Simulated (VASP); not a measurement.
## A first-principles U for free-standing triangular Ir monolayer, spacing 2.603 A

Wanted: U by linear response.

Method: PBE, spin-polarised from an antiferromagnetic start; plane waves and PAW (Ir, Ir), in the first sound run; inputs show where later runs differ, in VASP 6.6.1.

Report form: the programs' logs are mostly left out.

## Step 1: Starting point

The cell holds 4 atoms: 4 Ir. Cell: a = 5.206 Å, b = 5.206 Å, c = 14.000 Å, α = 90.0°, β = 90.0°, γ = 120.0°. It derives from Ir (free-standing triangular Ir monolayer, spacing 2.603 A), repeated 2×2×1. model lattice. Vacuum lies along c.

Coordinates:

```cif
data_structure
_symmetry_space_group_name_H-M 'P 1'
_symmetry_Int_Tables_number 1
_cell_length_a 5.2060
_cell_length_b 5.2060
_cell_length_c 14.0000
_cell_angle_alpha 90.000
_cell_angle_beta 90.000
_cell_angle_gamma 120.000
_cell_volume 328.60
loop_
_atom_site_label
_atom_site_type_symbol
_atom_site_fract_x
_atom_site_fract_y
_atom_site_fract_z
_atom_site_occupancy
Ir1 Ir 0.00000 0.00000 0.50000 1
Ir2 Ir 0.00000 0.50000 0.50000 1
Ir3 Ir 0.50000 0.00000 0.50000 1
Ir4 Ir 0.50000 0.50000 0.50000 1
```

## Step 2: Ground state

The shifted atom is typed as a species of its own, and density and orbitals are saved as the common start.

File INCAR:

```
SYSTEM = Ir
PREC = Normal
ENCUT = 350
EDIFF = 1E-06
NELM = 150
ISMEAR = 0
SIGMA = 0.1
LREAL = .FALSE.
ALGO = Normal
GGA = PE
NBANDS = 32
ISPIN = 2
MAGMOM = 0.6 -0.6 0.6 -0.6
LASPH = .TRUE.
LMAXMIX = 4
LORBIT = 11
LWAVE = .TRUE.
LCHARG = .TRUE.
KPAR = 2
AMIX = 0.2
BMIX = 1E-04
AMIX_MAG = 0.8
BMIX_MAG = 1E-04
```

File POSCAR:

```
Ir
1.0
    5.2060000000      0.0000000000      0.0000000000
   -2.6030000000      4.5085280000      0.0000000000
    0.0000000000      0.0000000000     14.0000000000
Ir Ir
1 3
Direct
    0.0000000000      0.0000000000      0.5000000000
    0.0000000000      0.5000000000      0.5000000000
    0.5000000000      0.0000000000      0.5000000000
    0.5000000000      0.5000000000      0.5000000000
```

File KPOINTS:

```
Automatic mesh
0
Gamma
5 5 1
0 0 0
```

PAW data sets: Ir and Ir (PBE family, release 64).

Launch:

```bash
$ mpirun -np 2 vasp_std
```

Elapsed: 25 s, on 2 MPI ranks of AMD EPYC 9R45, shared host; peak memory 0.47 GiB.

Numbers from this step:

| Item | Value |
| --- | --- |
| electronic cycles | 21 |
| electrons | 36 |
| free energy (TOTEN) | -28.60 eV |
| energy at zero smearing | -28.56 eV |
| Fermi energy | -3.632 eV |
| metallic | yes |

The spin moment in the PAW sphere vanishes on all atoms.

## Step 3: Shifted potential, frozen density, alpha -0.2

This step: PBE, with a shift of one shell's potential, spin-polarised from an antiferromagnetic start; plane waves and PAW (Ir, Ir) (VASP 6.6.1).

With the density held, the shell's charge shows the bare response.

Changes to INCAR since step 2:

```diff
@@ -16,4 +16,4 @@
 LORBIT = 11
-LWAVE = .TRUE.
-LCHARG = .TRUE.
+LWAVE = .FALSE.
+LCHARG = .FALSE.
 KPAR = 2
@@ -23 +23,7 @@
 BMIX_MAG = 1E-04
+LDAU = .TRUE.
+LDAUTYPE = 3
+LDAUL = 2 -1
+LDAUU = -0.2 0
+LDAUJ = -0.2 0
+ICHARG = 11
```

POSCAR is that of step 2.

KPOINTS is that of step 2.

The WAVECAR or CHGCAR of an earlier step is read.

Launch:

```bash
$ mpirun -np 2 vasp_std
```

Elapsed: 5.8 s, on 2 MPI ranks; peak memory 0.43 GiB; 10 s of CPU time.

This step gave:

* electronic cycles: 4
* free energy (TOTEN): -27.24 eV
* energy at zero smearing: -27.20 eV
* Fermi energy: -3.585 eV

Energy at zero smearing: -27.20441 eV.

## Step 4: Shifted potential, relaxed density, alpha -0.2

With self-consistency the other electrons screen the shift.

Changes to INCAR since step 3:

```diff
@@ -28,2 +28 @@
 LDAUJ = -0.2 0
-ICHARG = 11
```

POSCAR is that of step 3.

KPOINTS is that of step 3.

Launch:

```bash
$ mpirun -np 2 vasp_std
```

It took 13 s on 2 MPI ranks; peak memory 0.46 GiB.

This step gave:

```
electronic cycles                                 : 10
free energy (TOTEN)                               : -27.22 eV
energy at zero smearing                           : -27.19 eV
Fermi energy                                      : -3.614 eV
moment of the cell, from the last line of the log : 0 μB
```

Energy at zero smearing: -27.18799 eV.

## Step 5: Shifted potential, frozen density, alpha -0.1

Changes to INCAR since step 4:

```diff
@@ -26,3 +26,4 @@
 LDAUL = 2 -1
-LDAUU = -0.2 0
-LDAUJ = -0.2 0
+LDAUU = -0.1 0
+LDAUJ = -0.1 0
+ICHARG = 11
```

POSCAR is that of step 4.

KPOINTS is that of step 4.

The WAVECAR or CHGCAR of an earlier step is read.

Launch:

```bash
$ mpirun -np 2 vasp_std
```

Run time: 5.2 s. Hardware: 2 MPI ranks; peak memory 0.44 GiB.

This step gave:

```
electronic cycles       : 3
free energy (TOTEN)     : -27.91 eV
energy at zero smearing : -27.88 eV
Fermi energy            : -3.609 eV
```

Energy at zero smearing: -27.87814 eV.

## Step 6: Shifted potential, relaxed density, alpha -0.1

Changes to INCAR since step 5:

```diff
@@ -28,2 +28 @@
 LDAUJ = -0.1 0
-ICHARG = 11
```

POSCAR is that of step 5.

KPOINTS is that of step 5.

Launch:

```bash
$ mpirun -np 2 vasp_std
```

The job ended after 11 s (2 MPI ranks; peak memory 0.47 GiB).

This step gave:

```
electronic cycles       : 8
energy at zero smearing : -27.87 eV
Fermi energy            : -3.623 eV
```

Energy at zero smearing: -27.87402 eV.

## Step 7: Shifted potential, frozen density, alpha 0.1

Changes to INCAR since step 6:

```diff
@@ -26,3 +26,4 @@
 LDAUL = 2 -1
-LDAUU = -0.1 0
-LDAUJ = -0.1 0
+LDAUU = 0.1 0
+LDAUJ = 0.1 0
+ICHARG = 11
```

POSCAR is that of step 6.

KPOINTS is that of step 6.

The run starts from files that an earlier step left in the folder.

Launch:

```bash
$ mpirun -np 2 vasp_std
```

Run time: 5.8 s. Hardware: 2 MPI ranks; peak memory 0.44 GiB; 9.7 s of CPU time.

Energy at zero smearing: -29.26115 eV.

## Step 8: Shifted potential, relaxed density, alpha 0.1

Changes to INCAR since step 7:

```diff
@@ -28,2 +28 @@
 LDAUJ = 0.1 0
-ICHARG = 11
```

POSCAR is that of step 7.

KPOINTS is that of step 7.

Launch:

```bash
$ mpirun -np 2 vasp_std
```

Run time: 12 s. Hardware: 2 MPI ranks; peak memory 0.46 GiB; 20 s of CPU time.

Energy at zero smearing: -29.25748 eV.

## Step 9: Shifted potential, frozen density, alpha 0.2

Changes to INCAR since step 8:

```diff
@@ -26,3 +26,4 @@
 LDAUL = 2 -1
-LDAUU = 0.1 0
-LDAUJ = 0.1 0
+LDAUU = 0.2 0
+LDAUJ = 0.2 0
+ICHARG = 11
```

POSCAR is that of step 8.

KPOINTS is that of step 8.

The run starts from files that an earlier step left in the folder.

Launch:

```bash
$ mpirun -np 2 vasp_std
```

The job ended after 6.6 s (2 MPI ranks; peak memory 0.43 GiB).

Energy at zero smearing: -29.97004 eV.

## Step 10: Shifted potential, relaxed density, alpha 0.2

Changes to INCAR since step 9:

```diff
@@ -28,2 +28 @@
 LDAUJ = 0.2 0
-ICHARG = 11
```

POSCAR is that of step 9.

KPOINTS is that of step 9.

Launch:

```bash
$ mpirun -np 2 vasp_std
```

It took 13 s on 2 MPI ranks; peak memory 0.46 GiB; 22 s of CPU time.

Energy at zero smearing: -29.95507 eV.

## Step 11: Summary

This step: linear-response U, PBE; plane waves and PAW (VASP 6.6.1).

No new run; the numbers come from the runs before.

Numbers from this step:

```
bare response          : 1.198 e/eV
screened response      : 0.3740 e/eV
U from linear response : 1.839 eV
```

Table of electrons in the shell of the shifted atom by potential shift:

```csv
potential shift (eV),frozen density (e),relaxed density (e)
-0.200,6.62,6.79
-0.100,6.75,6.83
0.000,6.87,6.87
0.100,6.99,6.91
0.200,7.10,6.95
```

## Step 12: Results

| Item | Value |
| --- | --- |
| U from linear response | 1.84 eV |
| bare response | 1.20 e/eV |
| screened response | 0.374 e/eV |

What this shows: Linear response gives U = 1.8 eV for the d shell of Ir. U = 1/χ − 1/χ₀, with χ the screened and χ₀ the bare slope of the shell's charge; in this program a positive shift raises the charge. The charges are printed to three decimals, which adds noise to both slopes. The value belongs to this projector sphere, magnetic state and cell; a small cell changes it, since the images are shifted too. The bare response exceeds the screened one, as it must for a positive U.

[Lines on the potential files, build, host, timing and source positions are cut from VASP's logs without a mark.]

[Logs are printed without paths, hosts, clocks, repeated set-up lines and the standing remarks that a program may print on its own settings, such as how far it seeks lower states.]

[Hosts, paths, dates, database ids (printed as entryN), source tags and the programs' standing remarks are cut or masked in the printed files.]

[Runs that stopped without an error message from VASP are left out.]

[In band tables of VASP the shares of atoms and orbitals are scaled to a sum of 1 inside the atoms' spheres.]
